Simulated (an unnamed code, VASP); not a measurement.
**SnSe2: VASP beside the unnamed code**

Aim: how closely do two programs agree when they are given the same cell, functional and k mesh? The cell is taken from a series of runs on this material, whose earlier steps may have relaxed, scaled, displaced or heated it; both programs get it as it stands.

Program: the unnamed code. Level of theory: plane waves, with VASP 6.6.1 beside it; PBE. Results are calculated unless marked as measured.

## (1) Starting point

The cell holds 3 atoms: 1 Sn and 2 Se. Cell: a = 3.718 Å, b = 3.775 Å, c = 30.460 Å, α = 90.0°, β = 90.0°, γ = 119.5°. Vacuum lies along c.

Structure file:

```cif
data_structure
_symmetry_space_group_name_H-M 'P 1'
_symmetry_Int_Tables_number 1
_cell_length_a 3.7183
_cell_length_b 3.7754
_cell_length_c 30.4600
_cell_angle_alpha 90.000
_cell_angle_beta 90.000
_cell_angle_gamma 119.501
_cell_volume 372.16
loop_
_atom_site_label
_atom_site_type_symbol
_atom_site_fract_x
_atom_site_fract_y
_atom_site_fract_z
_atom_site_occupancy
Sn1 Sn 0.33418 0.66836 0.32830 1
Se2 Se 0.66624 0.33248 0.38511 1
Se3 Se 0.66624 0.33248 0.27149 1
```

## (2) VASP: zone-centre phonons, PBE, pair 1

Second derivatives magnify differences that forces hide, and they need a tight electronic threshold.

Lines of VASP's logs that name or quote its potential files are left out.

The input, INCAR:

```
SYSTEM = SnSe2
PREC = Accurate
ENCUT = 500
EDIFF = 1E-08
NELM = 120
ISMEAR = 0
SIGMA = 0.1
LREAL = .FALSE.
ALGO = Normal
GGA = PE
NBANDS = 19
LORBIT = 11
LWAVE = .FALSE.
LCHARG = .FALSE.
ISIF = 2
IBRION = 8
LASPH = .TRUE.
GGA_COMPAT = .FALSE.
NELMDL = -8
KPAR = 2
```

The input, POSCAR:

```
SnSe2
1.0
    3.7183109932      0.0000000000      0.0000000000
   -1.8591554966      3.2858691626      0.0000000000
    0.0000000000      0.0000000000     30.4600000000
Sn Se
1 2
Direct
    0.3341824926      0.6683649851      0.3282994091
    0.6662420871      0.3324841741      0.3851125614
    0.6662420871      0.3324841741      0.2714862568
```

The input, KPOINTS:

```
Automatic mesh
0
Gamma
12 12 1
0 0 0
```

PAW data sets: Sn_d and Se (PBE family, release 64).

Launch:

```
$ mpirun -np 2 vasp_std
```

Numbers of over 12 decimals in the logs are rounded to 6 here.

The log of the run:

```text
[banner, memory and clock lines left out]
running    2 mpi-ranks, on    1 nodes
 distrk:  each k-point on    1 cores,    2 groups
 distr:  one band on    1 cores,    1 groups

 POSCAR found type information on POSCAR SnSe
 POSCAR found :  2 types and       3 ions
 LDA part: xc-table for (Slater+PW92), standard interpolation
 POSCAR, INCAR and KPOINTS ok, starting setup
 FFT: planning ... GRIDC
 FFT: planning ... GRID_SOFT
 FFT: planning ... GRID
 WAVECAR not read
 entering main loop
       N       E                     dE             d eps       ncg     rms          rms(c)
DAV:   1     0.176201830862E+03    0.17620E+03   -0.10244E+04  1970   0.993E+02
DAV:   2     0.973715076378E+01   -0.16646E+03   -0.16258E+03  2227   0.216E+02
DAV:   3    -0.108618636858E+02   -0.20599E+02   -0.20471E+02  2060   0.871E+01
DAV:   4    -0.114197722830E+02   -0.55791E+00   -0.55701E+00  2207   0.176E+01
DAV:   5    -0.114318414102E+02   -0.12069E-01   -0.12068E-01  2372   0.272E+00
DAV:   6    -0.114320345525E+02   -0.19314E-03   -0.19314E-03  2227   0.282E-01
DAV:   7    -0.114320430203E+02   -0.84677E-05   -0.84675E-05  2448   0.490E-02
DAV:   8    -0.114320431024E+02   -0.82128E-07   -0.82268E-07  2320   0.503E-03    0.465E+00
DAV:   9    -0.110907976856E+02    0.34125E+00   -0.80765E-01  2386   0.851E+00    0.299E+00
DAV:  10    -0.110673844987E+02    0.23413E-01   -0.23611E-01  1852   0.284E+00    0.599E-01
DAV:  11    -0.110650842250E+02    0.23003E-02   -0.23106E-02  2046   0.138E+00    0.305E-01
DAV:  12    -0.110653675624E+02   -0.28334E-03   -0.22167E-03  1804   0.318E-01    0.750E-02
DAV:  13    -0.110654079342E+02   -0.40372E-04   -0.17673E-04  2208   0.103E-01    0.387E-02
DAV:  14    -0.110654639602E+02   -0.56026E-04   -0.76178E-05  1694   0.481E-02    0.109E-02
[...]
DAV:  21    -0.110655508947E+02   -0.12856E-05   -0.14480E-08  1841   0.841E-04    0.537E-04
DAV:  22    -0.110655522948E+02   -0.14002E-05   -0.14419E-08  1677   0.658E-04    0.306E-04
DAV:  23    -0.110655533995E+02   -0.11047E-05   -0.19927E-08  1699   0.423E-04    0.283E-04
DAV:  24    -0.110655536530E+02   -0.25344E-06   -0.16168E-09  1745   0.200E-04    0.147E-04
DAV:  25    -0.110655539769E+02   -0.32391E-06   -0.14168E-09  1437   0.159E-04    0.654E-05
DAV:  26    -0.110655540854E+02   -0.10849E-06    0.91001E-10  1740   0.994E-05    0.514E-05
DAV:  27    -0.110655541458E+02   -0.60459E-07    0.11847E-09  1499   0.662E-05    0.481E-05
DAV:  28    -0.110655541542E+02   -0.83464E-08    0.17252E-09  1524   0.319E-05
   1 F= -.11065554E+02 E0= -.11063698E+02  d E =-.371208E-02
 Linear response reoptimize wavefunctions to high precision
DAV:   1    -0.110655541581E+02   -0.38895E-08    0.17580E-09  1639   0.235E-05
DAV:   2    -0.110655541581E+02   -0.34561E-10    0.17790E-09  1183   0.960E-06
DAV:   3    -0.110655541581E+02    0.25466E-10    0.17657E-09  1063   0.562E-06
 Linear response DOF=           6
 Linear response progress:
  Degree of freedom:   1/  6
       N       E                     dE             d eps       ncg     rms          rms(c)
RMM:   1    -0.207495054799E+00   -0.20750E+00    0.80826E-01  3307   0.137E+01
RMM:   2    -0.212622818832E+00   -0.51278E-02   -0.14996E-02  4968   0.944E-01    0.693E-02
RMM:   3    -0.212508166763E+00    0.11465E-03   -0.13873E-03  5285   0.249E-01    0.361E-02
RMM:   4    -0.212239680538E+00    0.26849E-03   -0.12394E-04  5531   0.848E-02    0.189E-02
RMM:   5    -0.212088097934E+00    0.15158E-03   -0.23055E-05  5329   0.342E-02    0.425E-03
RMM:   6    -0.212078746427E+00    0.93515E-05   -0.32315E-06  5916   0.137E-02    0.213E-03
RMM:   7    -0.212086711446E+00   -0.79650E-05   -0.38762E-07  5860   0.560E-03    0.320E-04
RMM:   8    -0.212086229478E+00    0.48197E-06    0.30043E-07  6118   0.233E-03    0.155E-04
RMM:   9    -0.212087404643E+00   -0.11752E-05    0.35173E-07  5895   0.105E-03    0.226E-05
RMM:  10    -0.212087458847E+00   -0.54203E-07    0.16967E-07  6218   0.448E-04    0.125E-05
RMM:  11    -0.212087463271E+00   -0.44246E-08    0.15161E-07  6232   0.202E-04    0.777E-06
RMM:  12    -0.212087465789E+00   -0.25179E-08    0.83124E-08  6178   0.101E-04    0.236E-06
 first order change of Fermi-energy   0.36961E-04
 force on displaced ion       1 direction 1 :  -4.557  -0.001   0.000
 Linear response progress:
  Degree of freedom:   2/  6
       N       E                     dE             d eps       ncg     rms          rms(c)
RMM:   1    -0.207787237576E+00   -0.20779E+00    0.79269E-01  1921   0.136E+01
RMM:   2    -0.212973182039E+00   -0.51859E-02   -0.14726E-02  2892   0.934E-01    0.698E-02
RMM:   3    -0.212860597204E+00    0.11258E-03   -0.13543E-03  3100   0.242E-01    0.362E-02
RMM:   4    -0.212590345998E+00    0.27025E-03   -0.11679E-04  3182   0.797E-02    0.191E-02
RMM:   5    -0.212434988043E+00    0.15536E-03   -0.21875E-05  3130   0.330E-02    0.437E-03
RMM:   6    -0.212425882864E+00    0.91052E-05   -0.31358E-06  3524   0.128E-02    0.214E-03
RMM:   7    -0.212434565447E+00   -0.86826E-05   -0.65888E-07  3364   0.519E-03    0.518E-04
RMM:   8    -0.212433396054E+00    0.11694E-05   -0.17674E-07  3491   0.215E-03    0.225E-04
RMM:   9    -0.212434641850E+00   -0.12458E-05   -0.79162E-08  3379   0.963E-04    0.262E-05
RMM:  10    -0.212434879172E+00   -0.23732E-06   -0.17202E-08  3604   0.442E-04    0.138E-05
[...]
RMM:   1    -0.238559363198E+00   -0.23856E+00    0.81684E-01  1927   0.133E+01
RMM:   2    -0.242302498636E+00   -0.37431E-02   -0.16347E-02  2921   0.958E-01    0.110E-01
RMM:   3    -0.241435428654E+00    0.86707E-03   -0.19479E-03  3205   0.290E-01    0.789E-02
RMM:   4    -0.240916996651E+00    0.51843E-03   -0.25058E-04  3202   0.110E-01    0.431E-02
RMM:   5    -0.240380386455E+00    0.53661E-03   -0.10631E-04  3145   0.764E-02    0.130E-02
RMM:   6    -0.240330860516E+00    0.49526E-04   -0.24620E-05  3390   0.280E-02    0.701E-03
RMM:   7    -0.240387753195E+00   -0.56893E-04   -0.27770E-06  3245   0.116E-02    0.222E-03
RMM:   8    -0.240388093519E+00   -0.34032E-06   -0.12975E-06  3256   0.433E-03    0.104E-03
RMM:   9    -0.240395740626E+00   -0.76471E-05    0.10618E-07  3212   0.197E-03    0.223E-04
RMM:  10    -0.240396203374E+00   -0.46275E-06    0.94757E-07  3397   0.939E-04    0.167E-04
RMM:  11    -0.240397571340E+00   -0.13680E-05    0.71239E-08  3270   0.695E-04    0.115E-04
RMM:  12    -0.240397172967E+00    0.39837E-06    0.14139E-07  3308   0.328E-04    0.871E-05
RMM:  13    -0.240396207308E+00    0.96566E-06   -0.45185E-08  3271   0.293E-04    0.266E-05
RMM:  14    -0.240396343757E+00   -0.13645E-06    0.10805E-08  3486   0.807E-05    0.205E-05
RMM:  15    -0.240396388247E+00   -0.44489E-07   -0.82066E-09  3247   0.492E-05    0.453E-06
RMM:  16    -0.240396379035E+00    0.92124E-08    0.28151E-09  3310   0.255E-05    0.709E-06
 first order change of Fermi-energy  -0.19761E-03
 force on displaced ion       1 direction 3 :  -0.000   0.006 -13.415
 Linear response progress:
  Degree of freedom:   4/  6
       N       E                     dE             d eps       ncg     rms          rms(c)
RMM:   1    -0.777621782191E-01   -0.77762E-01    0.57283E-02  6416   0.135E+00
RMM:   2    -0.776122490170E-01    0.14993E-03   -0.25303E-03  4755   0.285E-01    0.926E-02
RMM:   3    -0.778689062050E-01   -0.25666E-03   -0.19888E-04  5356   0.844E-02    0.486E-02
RMM:   4    -0.782448843740E-01   -0.37598E-03   -0.70373E-05  5402   0.484E-02    0.752E-03
RMM:   5    -0.782728816414E-01   -0.27997E-04   -0.56907E-06  5722   0.152E-02    0.332E-03
RMM:   6    -0.782697442884E-01    0.31374E-05   -0.47031E-07  5791   0.388E-03    0.140E-03
RMM:   7    -0.782754593251E-01   -0.57150E-05    0.50514E-08  5687   0.137E-03    0.383E-04
RMM:   8    -0.782775810940E-01   -0.21218E-05    0.30987E-07  5921   0.496E-04    0.987E-05
RMM:   9    -0.782776129357E-01   -0.31842E-07    0.14858E-07  6084   0.164E-04    0.323E-05
RMM:  10    -0.782774918298E-01    0.12111E-06    0.54915E-08  5890   0.651E-05    0.103E-05
RMM:  11    -0.782775472513E-01   -0.55421E-07   -0.53433E-09  6269   0.228E-05    0.418E-06
RMM:  12    -0.782775778725E-01   -0.30621E-07    0.13975E-08  5743   0.100E-05    0.184E-06
RMM:  13    -0.782775794167E-01   -0.15442E-08    0.87380E-09  5280   0.298E-06    0.664E-07
 first order change of Fermi-energy   0.75019E-05
 force on displaced ion       2 direction 1 :  -0.225  -0.002   0.002
 Linear response progress:
  Degree of freedom:   5/  6
       N       E                     dE             d eps       ncg     rms          rms(c)
RMM:   1    -0.781230247508E-01   -0.78123E-01    0.59051E-02  3708   0.135E+00
RMM:   2    -0.780501570465E-01    0.72868E-04   -0.25482E-03  2774   0.284E-01    0.943E-02
RMM:   3    -0.783093742424E-01   -0.25922E-03   -0.20229E-04  3097   0.837E-02    0.494E-02
RMM:   4    -0.786877066017E-01   -0.37833E-03   -0.73293E-05  3148   0.491E-02    0.790E-03
RMM:   5    -0.787083926275E-01   -0.20686E-04   -0.61865E-06  3364   0.156E-02    0.455E-03
RMM:   6    -0.787119528842E-01   -0.35603E-05   -0.77028E-07  3218   0.553E-03    0.145E-03
RMM:   7    -0.787146291363E-01   -0.26763E-05   -0.68657E-08  3441   0.163E-03    0.622E-04
RMM:   8    -0.787204331883E-01   -0.58041E-05    0.12472E-08  3234   0.796E-04    0.147E-04
RMM:   9    -0.787208748214E-01   -0.44163E-06    0.85241E-08  3377   0.262E-04    0.385E-05
RMM:  10    -0.787206131124E-01    0.26171E-06    0.53269E-08  3443   0.988E-05    0.924E-06
RMM:  11    -0.787207249913E-01   -0.11188E-06   -0.79423E-08  3634   0.350E-05    0.749E-06
RMM:  12    -0.787207393669E-01   -0.14376E-07    0.73151E-08  3498   0.187E-05    0.210E-06
RMM:  13    -0.787207529584E-01   -0.13592E-07    0.10095E-08  3543   0.809E-06    0.171E-06
RMM:  14    -0.787207534853E-01   -0.52689E-09    0.32818E-09  3096   0.141E-05    0.134E-06
 first order change of Fermi-energy  -0.32879E-01
 force on displaced ion       2 direction 2 :  -0.000  -0.104   0.025
 Linear response progress:
  Degree of freedom:   6/  6
       N       E                     dE             d eps       ncg     rms          rms(c)
RMM:   1    -0.117953511874E+00   -0.11795E+00    0.57839E-02  3585   0.146E+00
RMM:   2    -0.115424670224E+00    0.25288E-02   -0.32777E-03  2973   0.283E-01    0.975E-02
RMM:   3    -0.115249427569E+00    0.17524E-03   -0.31508E-04  3179   0.946E-02    0.485E-02
RMM:   4    -0.115197209928E+00    0.52218E-04   -0.77385E-05  3172   0.427E-02    0.287E-02
RMM:   5    -0.115205495506E+00   -0.82856E-05   -0.26767E-05  3157   0.278E-02    0.847E-03
RMM:   6    -0.115212797152E+00   -0.73016E-05   -0.24961E-06  3357   0.971E-03    0.372E-03
RMM:   7    -0.115215917428E+00   -0.31203E-05   -0.62962E-07  3165   0.432E-03    0.571E-04
RMM:   8    -0.115216921819E+00   -0.10044E-05   -0.71284E-08  3173   0.155E-03    0.362E-04
RMM:   9    -0.115220256716E+00   -0.33349E-05   -0.14517E-07  3086   0.123E-03    0.234E-04
RMM:  10    -0.115220909599E+00   -0.65288E-06   -0.57377E-08  3456   0.435E-04    0.149E-04
RMM:  11    -0.115222873742E+00   -0.19641E-05   -0.64062E-08  3251   0.522E-04    0.807E-05
RMM:  12    -0.115223209400E+00   -0.33566E-06   -0.11996E-07  3411   0.208E-04    0.392E-05
RMM:  13    -0.115223415875E+00   -0.20648E-06   -0.20135E-07  3220   0.214E-04    0.229E-05
RMM:  14    -0.115223401967E+00    0.13908E-07    0.34567E-07  3366   0.100E-04    0.106E-05
RMM:  15    -0.115223429523E+00   -0.27556E-07   -0.50073E-08  3284   0.737E-05    0.892E-06
RMM:  16    -0.115223453565E+00   -0.24041E-07    0.11006E-07  3372   0.280E-05    0.341E-06
RMM:  17    -0.115223478240E+00   -0.24676E-07   -0.10842E-08  3323   0.274E-05    0.282E-06
RMM:  18    -0.115223476752E+00    0.14887E-08   -0.14309E-08  3251   0.169E-05    0.129E-06
 first order change of Fermi-energy   0.22061E+00
 force on displaced ion       2 direction 3 :  -0.000   0.020  -9.091
 Linear response finished
```

Parts of OUTCAR (step 2):

```text
ion  position               nearest neighbor table
   1  0.334  0.668  0.328-   3 2.77   3 2.77   2 2.77   2 2.77   3 2.79   2 2.79
   2  0.666  0.332  0.385-   1 2.77   1 2.77   1 2.79
   3  0.666  0.332  0.271-   1 2.77   1 2.77   1 2.79

  LATTYP: Found a base centered orthorhombic cell.
 ALAT       =     3.7183109932
 B/A-ratio  =     1.7673987833
 C/A-ratio  =     8.1918914410

 Subroutine GETGRP returns: Found  4 space group operations
 (whereof  2 operations were pure point group operations)

The static configuration has the point symmetry C_1h.
 The point group associated with its full space group is C_2v.

 Found     43 irreducible k-points:

   k-points           NKPTS =     43   k-points in BZ     NKDIM =     43   number of bands    NBANDS=     19

   dimension x,y,z NGX =    28 NGY =   28 NGZ =  224
   dimension x,y,z NGXF=    56 NGYF=   56 NGZF=  448

   ENCUT  =  500.0 eV  36.75 Ry    6.06 a.u.   6.78  6.88 55.54*2*pi/ulx,y,z

   NELECT =      26.0000    total number of electrons

 k-points in reciprocal lattice and weights: Automatic mesh
   0.00000000  0.00000000  0.00000000       0.007
   0.08333333  0.00000000  0.00000000       0.028
   0.16666667  0.00000000  0.00000000       0.028
   0.25000000  0.00000000  0.00000000       0.028
   0.33333333  0.00000000  0.00000000       0.028
   0.41666667  0.00000000  0.00000000       0.028
   0.50000000  0.00000000  0.00000000       0.014
   0.00000000  0.08333333  0.00000000       0.014
   0.08333333  0.08333333  0.00000000       0.028
[...]
0.16666667  0.41666667  0.00000000       0.014
   0.00000000  0.50000000  0.00000000       0.007

 average (electrostatic) potential at core
       1-110.8483       2 -61.3421       3 -61.3421

  Total        1.1344967      0.3565065      0.0420664      0.0000000      0.0000000      0.0000000
  in kB        4.8841380      1.5348014      0.1811008      0.0000000      0.0000000      0.0000000
  external PRESSURE =       2.2000134 kB  Pullay stress =       0.0000000 kB

  energy-cutoff  :      500.00
  volume of cell :      372.16
      direct lattice vectors                 reciprocal lattice vectors
     3.718310993  0.000000000  0.000000000     0.268939312  0.152166740  0.000000000
    -1.859155497  3.285869163  0.000000000     0.000000000  0.304333481  0.000000000
     0.000000000  0.000000000 30.460000000     0.000000000  0.000000000  0.032829941

 POSITION                                       TOTAL-FORCE (eV/Angst)
 -----------------------------------------------------------------------------------
      0.00000      2.19616     10.00000         0.000000      0.000143      0.000000
      1.85916      1.09250     11.73053        -0.000000     -0.000071      0.015931
      1.85916      1.09250      8.26947        -0.000000     -0.000071     -0.015931
 -----------------------------------------------------------------------------------
    total drift:                                0.000000     -0.000983      0.000088

 Eigenvectors and eigenvalues of the dynamical matrix
 ----------------------------------------------------

   1 f  =    6.954329 THz    43.695339 2PiTHz  231.971454 cm-1    28.760782 meV
             X         Y         Z           dx          dy          dz
      0.000000  2.196160 10.000000    -0.000000   -0.000000   -0.755685
      1.859155  1.092499 11.730529     0.000000    0.000699    0.463109
      1.859155  1.092499  8.269471     0.000000   -0.000699    0.463109

   2 f  =    5.961129 THz    37.454875 2PiTHz  198.841844 cm-1    24.653236 meV
             X         Y         Z           dx          dy          dz
      0.000000  2.196160 10.000000    -0.000000    0.009867    0.000000
      1.859155  1.092499 11.730529     0.000000   -0.006248    0.707045
      1.859155  1.092499  8.269471     0.000000   -0.006248   -0.707045

   3 f  =    4.050620 THz    25.450799 2PiTHz  135.114155 cm-1    16.752013 meV
             X         Y         Z           dx          dy          dz
      0.000000  2.196160 10.000000    -0.756149    0.000000    0.000000
      1.859155  1.092499 11.730529     0.462730   -0.000000   -0.000000
      1.859155  1.092499  8.269471     0.462730   -0.000000    0.000000

   4 f  =    3.977983 THz    24.994407 2PiTHz  132.691245 cm-1    16.451610 meV
             X         Y         Z           dx          dy          dz
      0.000000  2.196160 10.000000     0.000000    0.757041   -0.000000
      1.859155  1.092499 11.730529    -0.000000   -0.461905   -0.009364
      1.859155  1.092499  8.269471    -0.000000   -0.461905    0.009364

   5 f/i=    0.000837 THz     0.005262 2PiTHz    0.027933 cm-1     0.003463 meV
             X         Y         Z           dx          dy          dz
      0.000000  2.196160 10.000000     0.000000   -0.000000    0.654935
      1.859155  1.092499 11.730529     0.000000    0.000297    0.534350
      1.859155  1.092499  8.269471     0.000000   -0.000297    0.534350

   6 f/i=    0.003645 THz     0.022901 2PiTHz    0.121576 cm-1     0.015074 meV
             X         Y         Z           dx          dy          dz
      0.000000  2.196160 10.000000     0.654399   -0.000000   -0.000000
      1.859155  1.092499 11.730529     0.534678   -0.000000   -0.000000
      1.859155  1.092499  8.269471     0.534678   -0.000000   -0.000000

   7 f/i=    0.009497 THz     0.059669 2PiTHz    0.316776 cm-1     0.039275 meV
             X         Y         Z           dx          dy          dz
      0.000000  2.196160 10.000000     0.000000    0.653292    0.000000
      1.859155  1.092499 11.730529     0.000000    0.535355    0.000172
      1.859155  1.092499  8.269471     0.000000    0.535355   -0.000172

   8 f/i=    2.373050 THz    14.910314 2PiTHz   79.156435 cm-1     9.814143 meV
             X         Y         Z           dx          dy          dz
      0.000000  2.196160 10.000000     0.000000    0.000000    0.000000
      1.859155  1.092499 11.730529     0.707107    0.000000    0.000000
      1.859155  1.092499  8.269471    -0.707107   -0.000000    0.000000

   9 f/i=    2.472113 THz    15.532745 2PiTHz   82.460818 cm-1    10.223834 meV
             X         Y         Z           dx          dy          dz
      0.000000  2.196160 10.000000    -0.000000    0.000000    0.000472
      1.859155  1.092499 11.730529    -0.000000    0.707106   -0.000682
      1.859155  1.092499  8.269471     0.000000   -0.707106   -0.000682

 ELASTIC MODULI CONTR FROM IONIC RELAXATION (kBar)
 Direction    XX          YY          ZZ          XY          YZ          ZX
 --------------------------------------------------------------------------------
 XX         -12.2327     -4.2244    -49.7851      0.0000      0.0000      0.0000
 YY          -4.2244     -6.3627    -38.5881      0.0000     -0.0000     -0.0000
 ZZ         -49.7851    -38.5881   -295.9649      0.0000      0.0000     -0.0000
 XY           0.0000      0.0000      0.0000     -1.4796      0.0000      0.0000
 YZ           0.0000     -0.0000      0.0000      0.0000     -0.0002     -0.0000
 ZX           0.0000     -0.0000     -0.0000      0.0000     -0.0000      0.0000
 --------------------------------------------------------------------------------
```

(Part 1 of 2 ends here.)

[Lines on the potential files, build, host, timing and source positions are cut from VASP's logs without a mark.]

[Logs are printed without paths, hosts, clocks, repeated set-up lines and the standing remarks that a program may print on its own settings, such as how far it seeks lower states.]

[Hosts, paths, dates, database ids (printed as entryN), source tags and the programs' standing remarks are cut or masked in the printed files.]

[VASP runs that did not converge can be left out without a line of their own.]
